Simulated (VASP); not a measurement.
Method: LDA (Ceperley-Alder, Perdew-Zunger), VASP's LDA PAW potentials (set 64) (plane waves; VASP).

Input for VASP

POSCAR:
```
PtTe2
1.0
  2.0135045113  -3.4874917385   0.0000000000
  2.0135045113   3.4874917385   0.0000000000
  0.0000000000   0.0000000000   5.0645693933
Te Pt
2 1
direct
  0.3333330000   0.6666670000   0.2640778429
  0.6666670000   0.3333330000   0.7359221571
  0.0000000000   0.0000000000   0.0000000000
```

INCAR:
```
SYSTEM = PtTe2
PREC = Accurate
ENCUT = 400
EDIFF = 1E-8
NELM = 100
ALGO = Normal
LREAL = .FALSE.
LASPH = .TRUE.
ISMEAR = 1
SIGMA = 0.1
LMAXMIX = 6
LWAVE = .FALSE.
LCHARG = .FALSE.
IBRION = 1
ISIF = 2
NSW = 30
EDIFFG = -0.001
```

KPOINTS:
```
K-points
0
G
 8 8 6
0 0 0
```

POTCAR, in this order: Te Pt (LDA.64 set). Program: vasp_std.

The run wrote:

OSZICAR:
```
       N       E                     dE             d eps       ncg     rms          rms(c)
DAV:   1     0.905076545200E+02    0.90508E+02   -0.81205E+03  1532   0.101E+03
DAV:   2    -0.131176139859E+02   -0.10363E+03   -0.10080E+03  1941   0.196E+02
DAV:   3    -0.167983122311E+02   -0.36807E+01   -0.36287E+01  1815   0.404E+01
DAV:   4    -0.168471486695E+02   -0.48836E-01   -0.48831E-01  2067   0.501E+00
DAV:   5    -0.168477917960E+02   -0.64313E-03   -0.64312E-03  1844   0.444E-01    0.140E+01
DAV:   6    -0.165371225854E+02    0.31067E+00   -0.23724E+00  1535   0.140E+01    0.894E+00
DAV:   7    -0.164299452549E+02    0.10718E+00   -0.60438E-01  1535   0.793E+00    0.383E+00
DAV:   8    -0.163953315207E+02    0.34614E-01   -0.82858E-02  1647   0.255E+00    0.972E-01
DAV:   9    -0.163936794517E+02    0.16521E-02   -0.86090E-03  1724   0.796E-01    0.492E-01
DAV:  10    -0.163936276141E+02    0.51838E-04   -0.12657E-03  1717   0.277E-01    0.937E-02
DAV:  11    -0.163935792025E+02    0.48412E-04   -0.23501E-04  1654   0.138E-01    0.278E-02
DAV:  12    -0.163935805080E+02   -0.13055E-05   -0.15970E-05  1661   0.287E-02    0.314E-02
DAV:  13    -0.163935801430E+02    0.36499E-06   -0.13485E-06  1752   0.745E-03    0.770E-03
DAV:  14    -0.163935794270E+02    0.71605E-06   -0.27284E-06  1584   0.155E-02    0.229E-03
DAV:  15    -0.163935794367E+02   -0.96791E-08   -0.14810E-07  1640   0.271E-03    0.776E-04
DAV:  16    -0.163935794329E+02    0.38069E-08   -0.53781E-09   855   0.691E-04
   1 F= -.16393579E+02 E0= -.16393699E+02  d E =-.163936E+02
       N       E                     dE             d eps       ncg     rms          rms(c)
DAV:   1    -0.163935968353E+02   -0.17399E-04   -0.67201E-04  1521   0.150E-01    0.144E-02
DAV:   2    -0.163935983641E+02   -0.15288E-05   -0.22741E-05  1843   0.306E-02    0.763E-03
DAV:   3    -0.163935983072E+02    0.56818E-07   -0.92172E-07  1640   0.900E-03    0.468E-03
DAV:   4    -0.163935982717E+02    0.35575E-07   -0.97415E-08  1829   0.328E-03    0.247E-03
DAV:   5    -0.163935982682E+02    0.34961E-08   -0.21128E-08  1109   0.107E-03
   2 F= -.16393598E+02 E0= -.16393706E+02  d E =-.188353E-04
       N       E                     dE             d eps       ncg     rms          rms(c)
DAV:   1    -0.163936008348E+02   -0.25631E-05   -0.32333E-04  1521   0.104E-01    0.970E-03
DAV:   2    -0.163936015768E+02   -0.74200E-06   -0.10984E-05  1843   0.213E-02    0.526E-03
DAV:   3    -0.163936015491E+02    0.27669E-07   -0.44174E-07  1640   0.623E-03    0.333E-03
DAV:   4    -0.163936015345E+02    0.14635E-07   -0.44212E-08  1741   0.221E-03    0.174E-03
DAV:   5    -0.163936015307E+02    0.37319E-08   -0.97538E-09   792   0.744E-04
   3 F= -.16393602E+02 E0= -.16393701E+02  d E =-.326257E-05
```

### OUTCAR
```
------------------------ aborting loop because EDIFF is reached ----------------------------------------
  FORCE on cell =-STRESS in cart. coord.  units (eV):
  Direction    XX          YY          ZZ          XY          YZ          ZX
  --------------------------------------------------------------------------------------
  Total       -0.0501174     -0.0501174     -0.0038260      0.0000000      0.0000000      0.0000000
  in kB       -1.1289142     -1.1289140     -0.0861818      0.0000000      0.0000000      0.0000000
  external PRESSURE =      -0.7813367 kB  Pullay stress =       0.0000000 kB
  volume of cell :       71.13
      direct lattice vectors                 reciprocal lattice vectors
     2.013504511 -3.487491739  0.000000000     0.248323258 -0.143369515  0.000000000
     2.013504511  3.487491739  0.000000000     0.248323258  0.143369515  0.000000000
     0.000000000  0.000000000  5.064569393     0.000000000  0.000000000  0.197450153
  FREE ENERGIE OF THE ION-ELECTRON SYSTEM (eV)
  ---------------------------------------------------
  free  energy   TOTEN  =       -16.3936015307 eV

  energy  without entropy=      -16.3938996250  energy(sigma->0) =      -16.39370090

 reached required accuracy - stopping structural energy minimisation
```
(Selected blocks of OUTCAR.)

CONTCAR:
```
PtTe2
   1.00000000000000
     2.0135045112999999   -3.4874917385000002    0.0000000000000000
     2.0135045112999999    3.4874917385000002    0.0000000000000000
     0.0000000000000000    0.0000000000000000    5.0645693933000002
  Te              Pt
     2     1
Direct
     0.3333330000000032    0.6666669999999968    0.2643544519955571
     0.6666669999999968    0.3333330000000032    0.7356455480044429
     0.0000000000000000    0.0000000000000000    0.0000000000000000
```

**OUTCAR**
```
 val. band max:        8.9838367624   @ k =  -0.1250   0.5000   0.1667

 cond. band min:       9.0390648069   @ k =   0.1250   0.0000   0.0000


 Fermi energy:         9.0150755437

 k-point     1 :       0.0000    0.0000    0.0000
  band No.  band energies     occupation
      1      -5.2846      2.00000
      2      -1.5684      2.00000
      3       2.1111      2.00000
      4       3.1453      2.00000
      5       3.1453      2.00000
      6       5.1796      2.00000
      7       5.1796      2.00000
      8       6.3141      2.00000
      9       8.4925      2.00000
     10       8.4925      2.00000
     11       9.8457     -0.00000
     12       9.8457     -0.00000
     13      10.6607     -0.00000
     14      11.4708      0.00000
     15      13.2568      0.00000

 k-point     2 :       0.1250    0.0000    0.0000
  band No.  band energies     occupation
      1      -5.1130      2.00000
      2      -1.6877      2.00000
      3       2.3090      2.00000
      4       3.2384      2.00000
      5       3.3072      2.00000
      6       5.0218      2.00000
      7       5.1013      2.00000
      8       6.0824      2.00000
      9       7.4772      2.00000
     10       7.9447      2.00000
     11       9.0391      0.60664
     12      10.3240     -0.00000
     13      10.9507     -0.00000
     14      12.4903      0.00000
     15      13.7552      0.00000

 k-point     3 :       0.2500    0.0000    0.0000
  band No.  band energies     occupation
      1      -4.6241      2.00000
      2      -1.9967      2.00000
      3       2.8509      2.00000
      4       3.4833      2.00000
      5       3.6093      2.00000
      6       4.3238      2.00000
      7       4.9629      2.00000
      8       5.5529      2.00000
      9       6.6818      2.00000
     10       7.0361      2.00000
     11       7.8777      2.00000
     12      10.5655     -0.00000
     13      11.0257      0.00000
     14      12.8113      0.00000
     15      14.4108      0.00000
...
```

Unless said otherwise, spin-orbit coupling is left out, though it shifts the bands of the heavy elements here.

The compound is PtTe2 in the 1T layered structure. This run relaxes the ions in a fixed cell. Symmetry was kept, so distortions that lower it aren't found. The start is the result of an earlier pass.
